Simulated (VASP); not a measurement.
## VASP 6.6.1 run: MgH2

INCAR

```
GGA = CA
ISIF = 2
MAGMOM = 1.0 1.0
LCHARG = .FALSE.
NBANDS = 9
NSW = 0
IBRION = -1
ISMEAR = -1
ENCUT = 520
EDIFF = 1E-7
NELM = 56
LASPH = .TRUE.
SIGMA = 0.02
PREC = Accurate
ISPIN = 2
LWAVE = .FALSE.
LREAL = .FALSE.
```

KPOINTS

```
KPOINTS created by Atomic Simulation Environment
0
Gamma
10 10 10
0 0 0
```

POSCAR

```
Mg H
 1.0000000000000000
    -0.0000000000000000    2.3649613291016132    2.3649613291016132
     2.3649613291016132   -0.0000000000000000    2.3649613291016132
     2.3649613291016132    2.3649613291016132   -0.0000000000000000
 Mg  H
   1   2
Cartesian
 -0.0000000000000000  0.0000000000000000  0.0000000000000000
  1.1824806645508066  1.1824806645508066  1.1824806645508066
  3.5474419936524195  3.5474419936524200  3.5474419936524200
```

The recommended LDA PAW datasets give the neutral cell 4 valence electrons.

Command

```
mpirun -np 1 vasp_std
```

Standard output (part)

```
POSCAR found type information on POSCAR MgH
 POSCAR found :  2 types and       3 ions
|     EEEEEEE  RRRRRR   RRRRRR   OOOOOOO  RRRRRR      ###     ###     ###     |
|     E        R     R  R     R  O     O  R     R     ###     ###     ###     |
|     E        R     R  R     R  O     O  R     R     ###     ###     ###     |
|     EEEEE    RRRRRR   RRRRRR   O     O  RRRRRR       #       #       #      |
|     E        R    R   R    R   O     O  R    R      ###     ###     ###     |
|     EEEEEEE  R     R  R     R  OOOOOOO  R     R     ###     ###     ###     |
|     ERROR: You have set 2 value(s) for MAGMOM; however for                  |
|     spin-polarized calculations (ISPIN=2), MAGMOM has to be a list of       |
|     NIONS values. NIONS=3 in your calculation.                              |
|       ---->  I REFUSE TO CONTINUE WITH THIS SICK JOB ... BYE!!! <----       |
```

VASP stopped before the first electronic step.

Problem. Find the fault in these files.

Solution. Too few starting moments. VASP stopped before the first electronic step.

The VASP run behind this (3 atoms in its input) lasted 0.9 s of wall time on one MPI rank of Intel Xeon Platinum 8488C. The host was shared, so the time is rough.
